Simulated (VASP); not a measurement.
# Ga2SbAs (R3m) in VASP: further runs

One crystal, Ga2SbAs, is run at these levels: PBE, r2SCAN; tasks: single point, relaxation of cell and atoms.

All numbers are computed with VASP 6.6.1; they aren't measurements. Logs are shortened: lines on timing, memory, paths and dates and some standing lists are left out, and cuts for length are marked.

**1. The crystal as given**

Symmetry: R3m, No. 160, trigonal system. The conventional cell has a = 4.238 Å, b = 4.238 Å, c = 20.728 Å, α = 90.00°, β = 90.00°, γ = 120.00°. As (site symmetry 3m) has 4 Ga at 2.49 to 2.56 Å as nearest neighbours. Sb (site symmetry 3m) is surrounded by 4 Ga at 2.63 to 2.69 Å. Ga (site symmetry 3m) has 3 As at 2.56 Å and 1 Sb at 2.69 Å as nearest neighbours. Ga (site symmetry 3m) is surrounded by 1 As at 2.49 Å and 3 Sb at 2.63 Å.

The cell was built by a generator and needn't be a form met in nature.

**2. Single point, PBE**

INCAR

```
SYSTEM = Ga2SbAs
PREC = Accurate
ENCUT = 520
EDIFF = 1E-7
ISMEAR = -1
SIGMA = 0.02
LREAL = .FALSE.
LASPH = .TRUE.
NELM = 100
ALGO = Fast
ISIF = 2
LWAVE = .FALSE.
LCHARG = .FALSE.
GGA = PE
NBANDS = 26
```

KPOINTS

```
regular mesh
0
G
  6 6 6
  0 0 0
```

POSCAR

```
Ga2SbAs
1.0
    2.1190124952      1.2234124345      6.9093788649
   -2.1190124952      1.2234124345      6.9093788649
    0.0000000000     -2.4468248691      6.9093788649
As Sb Ga
1 1 2
Direct
    0.0000599565      0.0000599565      0.0000599565
    0.5000918679      0.5000918679      0.5000918679
    0.6298486712      0.6298486712      0.6298486712
    0.1199995045      0.1199995045      0.1199995045
```

Potentials or basis: VASP PAW PBE potentials, release 64 (As, Sb, Ga_d).

The run is started by

```console
cat potpaw_PBE.64/As/POTCAR potpaw_PBE.64/Sb/POTCAR potpaw_PBE.64/Ga_d/POTCAR > POTCAR
mpirun -np 1 vasp_std > vasp.out
```

OUTCAR:

```text
SYSTEM = Ga2SbAs
   PREC = Accurate
   ENCUT = 520
   EDIFF = 1E-7
   ISMEAR = -1
   LREAL = .FALSE.
   LASPH = .TRUE.
   NELM = 100
   ISIF = 2
   GGA = PE

 ion  position               nearest neighbor table
   1  0.000  0.000  0.000-   4 2.49   3 2.56   3 2.56   3 2.56
   2  0.500  0.500  0.500-   4 2.63   4 2.63   4 2.63   3 2.69
   3  0.630  0.630  0.630-   1 2.56   1 2.56   1 2.56   2 2.69
   4  0.120  0.120  0.120-   1 2.49   2 2.63   2 2.63   2 2.63

  LATTYP: Found a trigonal (rhomboedric) cell.
 ALAT       =     7.3298341208
 COS(alpha) =     0.8328490927

  Lattice vectors:

 A1 = (   2.1190124952,   1.2234124345,   6.9093788649)
 A2 = (  -2.1190124952,   1.2234124345,   6.9093788649)
 A3 = (   0.0000000000,  -2.4468248691,   6.9093788649)

Analysis of symmetry for initial positions (statically):
=====================================================================
 Subroutine PRICEL returns:
 Original cell was already a primitive cell.

 Routine SETGRP: Setting up the symmetry group for a
 trigonal (rhombohedral) supercell.

 Subroutine GETGRP returns: Found  6 space group operations
 (whereof  6 operations were pure point group operations)
 out of a pool of 12 trial point group operations.

The static configuration has the point symmetry C_3v.

Analysis of symmetry for dynamics (positions and initial velocities):
=====================================================================
 Subroutine PRICEL returns:
 Original cell was already a primitive cell.

 Routine SETGRP: Setting up the symmetry group for a
 trigonal (rhombohedral) supercell.

 Subroutine GETGRP returns: Found  6 space group operations
 (whereof  6 operations were pure point group operations)
 out of a pool of 12 trial point group operations.

The dynamic configuration has the point symmetry C_3v.

 Subroutine INISYM returns: Found  6 space group operations
 (whereof  6 operations are pure point group operations),
 and found     1 'primitive' translations

----------------------------------------------------------------------------------------

                                     Primitive cell

  volume of cell :     107.4723

  direct lattice vectors                    reciprocal lattice vectors
     2.119012495  1.223412434  6.909378865     0.235958967  0.136230973  0.048243603
    -2.119012495  1.223412434  6.909378865    -0.235958967  0.136230973  0.048243603
     0.000000000 -2.446824869  6.909378865     0.000000000 -0.272461947  0.048243603

  length of vectors
     7.329834121  7.329834121  7.329834121     0.276700122  0.276700122  0.276700122

  position of ions in fractional coordinates (direct lattice)
     0.000059957  0.000059957  0.000059957
     0.500091868  0.500091868  0.500091868
     0.629848671  0.629848671  0.629848671
     0.119999505  0.119999505  0.119999505

  ion indices of the primitive-cell ions
   primitive index   ion index
                 1           1
                 2           2
                 3           3
                 4           4

----------------------------------------------------------------------------------------

 KPOINTS: regular mesh

Automatic generation of k-mesh.
 Grid dimensions read from file:
 generate k-points for:    6    6    6

 Generating k-lattice:

  Cartesian coordinates                     Fractional coordinates (reciprocal lattice)
     0.039326495  0.022705162  0.008040601     0.166666667  0.000000000 -0.000000000
    -0.039326495  0.022705162  0.008040601     0.000000000  0.166666667 -0.000000000
     0.000000000 -0.045410324  0.008040601    -0.000000000 -0.000000000  0.166666667

  Length of vectors
     0.046116687  0.046116687  0.046116687

  Shift w.r.t. Gamma in fractional coordinates (k-lattice)
     0.000000000  0.000000000  0.000000000

 Subroutine IBZKPT returns following result:
 ===========================================

 Found     32 irreducible k-points:

 Following reciprocal coordinates:
            Coordinates               Weight
  0.000000  0.000000  0.000000      1.000000
  0.166667  0.000000  0.000000      6.000000
  0.333333  0.000000  0.000000      6.000000
  0.500000  0.000000  0.000000      3.000000
  0.166667  0.166667  0.000000      6.000000
  0.333333  0.166667  0.000000     12.000000
[... 16 lines left out ...]
  0.500000  0.500000  0.166667      6.000000
 -0.333333  0.500000  0.166667     12.000000
 [... further k-points ...]
   k-points           NKPTS =     32   k-points in BZ     NKDIM =     32   number of bands    NBANDS=     26
   number of dos      NEDOS =    301   number of ions     NIONS =      4
   total plane-waves  NPLWV = 175616
   dimension x,y,z NGX =    56 NGY =   56 NGZ =   56
   dimension x,y,z NGXF=   112 NGYF=  112 NGZF=  112
   ions per type =               1   1   2
   NGX,Y,Z   is equivalent  to a cutoff of  12.70, 12.70, 12.70 a.u.
   NGXF,Y,Z  is equivalent  to a cutoff of  25.40, 25.40, 25.40 a.u.
 SYSTEM =  Ga2SbAs
   PREC   = accura    normal or accurate (medium, high low for compatibility)
   ISTART =      0    job   : 0-new  1-cont  2-samecut
   ICHARG =      2    charge: 1-file 2-atom 10-const
   ISPIN  =      1    spin polarized calculation?
   LNONCOLLINEAR =      F non collinear calculations
   LSORBIT =      F    spin-orbit coupling
   LASPH  =      T    aspherical Exc in radial PAW
   ENCUT  =  520.0 eV  38.22 Ry    6.18 a.u.  13.63 13.63 13.63*2*pi/ulx,y,z
   NELM   =    100;   NELMIN=  2; NELMDL= -5     # of ELM steps
   EDIFF  = 0.1E-06   stopping-criterion for ELM
   LREAL  =      F    real-space projection
   EDIFFG = 0.1E-05   stopping-criterion for IOM
   NSW    =      0    number of steps for IOM
   IBRION =     -1    ionic relax: 0-MD 1-quasi-New 2-CG
   NFREE  =      0    steps in history (QN), initial steepest desc. (CG)
   ISIF   =      2    stress and relaxation
   ISYM   =      2    0-nonsym 1-usesym 2-fastsym
   POTIM  = 0.5000    time-step for ionic-motion
   TEBEG  =    0.0;   TEEND  =   0.0 temperature during run
   PSTRESS=    0.0 pullay stress
   NELECT =      36.0000    total number of electrons
   NUPDOWN=      -1.0000    fix difference up-down
   EMIN   =  10.00;   EMAX   =-10.00  energy-range for DOS
   EFERMI =   0.00;   METHOD = LEGACY
   ISMEAR =    -1;   SIGMA  =   0.02  broadening in eV -4-tet -1-fermi 0-gaus
   EFERMI_NEDOS =   21; number of points for ismear=-14 and -15
   IALGO  =     68    algorithm
   IMIX   =      4    mixing-type and parameters
     AMIX     =   0.40;   BMIX     =  1.00
     AMIX_MAG =   1.60;   BMIX_MAG =  1.00
  volume/ion in A,a.u.               =      26.87       181.31
  Fermi-wavevector in a.u.,A,eV,Ry     =   1.136955  2.148534 17.587811  1.292668
  Thomas-Fermi vector in A             =   2.273660
   LORBIT       =      0    0 simple, 1 ext, 2 COOP (PROOUT), +10 PAW based schemes
   GGA     = PE    functional components
   LHFCALC =     F    Hartree Fock is set to
   AEXX    =    0.0000 exact exchange contribution
   IVDW    =     0    specifies the selected vdW correction
   LEPSILON=     F    determine dielectric tensor
   LRPA    =     F    only Hartree local field effects (RPA)
 non-spin polarized calculation
 RMM-DIIS sequential band-by-band and
  energy-cutoff  :      520.00
  volume of cell :      107.47
 maximum number of plane-waves:      2917
 NGX is ok and might be reduce to    56
   NGX = 27   NGY = 27   NGZ = 27

 number of electron      36.0000007 magnetization

 Free energy of the ion-electron system (eV)
  ---------------------------------------------------
  ext. energy  EPLUGINS =         0.00000000
  ---------------------------------------------------
  free energy    TOTEN  =       -15.48840562 eV

  energy without entropy =      -15.48781026  energy(sigma->0) =      -15.48810794

 E-fermi :   4.1502     XC(G=0):  -9.1039

 val. band max:        4.1471946482   @ k =   0.1667   0.1667   0.1667
 cond. band min:       4.1930944523   @ k =   0.0000   0.0000   0.0000
 fundamental gap:      0.0458998040
 Fermi energy:         4.1502366016

 k-point     1 :       0.0000    0.0000    0.0000
  band No.  band energies     occupation
      1     -11.0082      2.00000
      2     -10.9758      2.00000
      3     -10.9758      2.00000
      4     -10.9358      2.00000
      5     -10.9358      2.00000
      6     -10.7740      2.00000
[... 18 lines left out ...]
     25       8.1344      0.00000
     26      10.3436      0.00000

 k-point     2 :       0.1667    0.0000    0.0000
  band No.  band energies     occupation
      1     -11.0103      2.00000
      2     -10.9788      2.00000
      3     -10.9719      2.00000
      4     -10.9374      2.00000
      5     -10.9350      2.00000
      6     -10.7721      2.00000
[... 18 lines left out ...]
     25       8.9515      0.00000
     26      11.1239      0.00000

 k-point     3 :       0.3333    0.0000    0.0000
  band No.  band energies     occupation
      1     -11.0200      2.00000
      2     -10.9790      2.00000
      3     -10.9651      2.00000
      4     -10.9404      2.00000
      5     -10.9324      2.00000
      6     -10.7758      2.00000
[... 18 lines left out ...]
     25      10.3690      0.00000
     26      10.5185      0.00000

 k-point     4 :       0.5000    0.0000    0.0000
  band No.  band energies     occupation
      1     -11.0264      2.00000
      2     -10.9775      2.00000
      3     -10.9624      2.00000
      4     -10.9417      2.00000
      5     -10.9303      2.00000
      6     -10.7803      2.00000
[... 18 lines left out ...]
     25      10.1115      0.00000
     26      10.2776      0.00000

 k-point     5 :       0.1667    0.1667    0.0000
  band No.  band energies     occupation
      1     -11.0103      2.00000
      2     -10.9788      2.00000
      3     -10.9720      2.00000
      4     -10.9374      2.00000
      5     -10.9350      2.00000
      6     -10.7721      2.00000
[... 18 lines left out ...]
     25       9.1543      0.00000
     26      10.3178      0.00000

 k-point     6 :       0.3333    0.1667    0.0000
  band No.  band energies     occupation
      1     -11.0163      2.00000
      2     -10.9802      2.00000
      3     -10.9669      2.00000
      4     -10.9391      2.00000
      5     -10.9339      2.00000
      6     -10.7730      2.00000
[... 427 lines left out ...]
 k-point    21 :      -0.3333    0.3333    0.1667
  band No.  band energies     occupation
      1     -11.0241      2.00000
      2     -10.9792      2.00000
      3     -10.9636      2.00000
      4     -10.9403      2.00000
      5     -10.9325      2.00000
      6     -10.7772      2.00000
[... 18 lines left out ...]
     25      10.3416      0.00000
     26      11.4056      0.00000

 k-point    22 :      -0.1667    0.3333    0.1667
  band No.  band energies     occupation
      1     -11.0239      2.00000
      2     -10.9791      2.00000
      3     -10.9638      2.00000
      4     -10.9403      2.00000
      5     -10.9325      2.00000
      6     -10.7768      2.00000
[... 18 lines left out ...]
     25      10.4991      0.00000
     26      10.8751      0.00000

 k-point    23 :       0.5000    0.5000    0.1667
  band No.  band energies     occupation
      1     -11.0209      2.00000
      2     -10.9792      2.00000
      3     -10.9653      2.00000
      4     -10.9406      2.00000
      5     -10.9324      2.00000
      6     -10.7755      2.00000
[... 18 lines left out ...]
     25      11.4065      0.00000
     26      11.4213      0.00000

 k-point    24 :      -0.3333    0.5000    0.1667
  band No.  band energies     occupation
      1     -11.0243      2.00000
      2     -10.9794      2.00000
      3     -10.9637      2.00000
      4     -10.9404      2.00000
      5     -10.9325      2.00000
      6     -10.7768      2.00000
[... 18 lines left out ...]
     25      10.9303      0.00000
     26      11.4121      0.00000

 [... further k-points ...]

------------------------ aborting loop because EDIFF is reached ----------------------------------------

  FORCE on cell =-STRESS in cart. coord.  units (eV):
  Direction    XX          YY          ZZ          XY          YZ          ZX
  --------------------------------------------------------------------------------------
  -------------------------------------------------------------------------------------
  Total        0.0830761      0.0830761      0.0835398      0.0000000     -0.0000000      0.0000000
  in kB        1.2384834      1.2384834      1.2453960      0.0000000     -0.0000000      0.0000000
  external PRESSURE =       1.2407876 kB  Pullay stress =       0.0000000 kB

 VOLUME and BASIS-vectors are now :
 -----------------------------------------------------------------------------
  energy-cutoff  :      520.00
  volume of cell :      107.47
      direct lattice vectors                 reciprocal lattice vectors
     2.119012495  1.223412434  6.909378865     0.235958967  0.136230973  0.048243603
    -2.119012495  1.223412434  6.909378865    -0.235958967  0.136230973  0.048243603
     0.000000000 -2.446824869  6.909378865     0.000000000 -0.272461947  0.048243603

 POSITION                                       TOTAL-FORCE (eV/Angst)
 -----------------------------------------------------------------------------------
      0.00000     -0.00000      0.00124         0.000000      0.000000     -0.002389
      0.00000     -0.00000     10.36597         0.000000     -0.000000      0.000861
      0.00000     -0.00000     13.05559         0.000000      0.000000     -0.001861
      0.00000     -0.00000      2.48737         0.000000     -0.000000      0.003388
 -----------------------------------------------------------------------------------
    total drift:                               -0.000000      0.000000      0.000369

  FREE ENERGIE OF THE ION-ELECTRON SYSTEM (eV)
  ---------------------------------------------------
  free  energy   TOTEN  =       -15.4884056239 eV

  energy  without entropy=      -15.4878102577  energy(sigma->0) =      -15.48810794
```

Run time: 2.2 min. Hardware: 1 thread of Intel Xeon 6975P-C (Granite Rapids), shared host; peak memory 0.48 GiB.

What came out:

```
Free energy            : -15.4884 eV
Pressure               : 0.1 GPa
Largest force          : 0.003 eV/Å
Band gap on the k mesh : none (metal or under the smearing width)
```

Forces in eV/Å, atoms in the order of the input:
```
As   0.000  0.000 -0.002
Sb   0.000  0.000  0.001
Ga   0.000  0.000 -0.002
Ga   0.000  0.000  0.003
```

Levels at points of the mesh, in eV from the Fermi level:
```csv
k point,band 15,band 16,band 17,band 18,band 19,band 20,band 21,band 22
"(0.00, 0.00, 0.00)",-1.42,-0.78,-0.20,0.04,0.04,0.90,3.04,3.04
"(0.50, 0.00, 0.00)",-3.22,-3.05,-2.36,-1.71,1.40,1.99,3.85,4.07
"(0.50, 0.50, 0.00)",-2.69,-2.63,-1.22,-1.14,0.32,1.12,1.32,3.98
"(0.50, 0.50, 0.50)",-1.26,-1.26,-0.33,-0.33,0.14,1.48,3.78,3.78
```

Spin-orbit coupling is left out, which matters for the levels of Sb.

(Continued in part 2 of 2.)
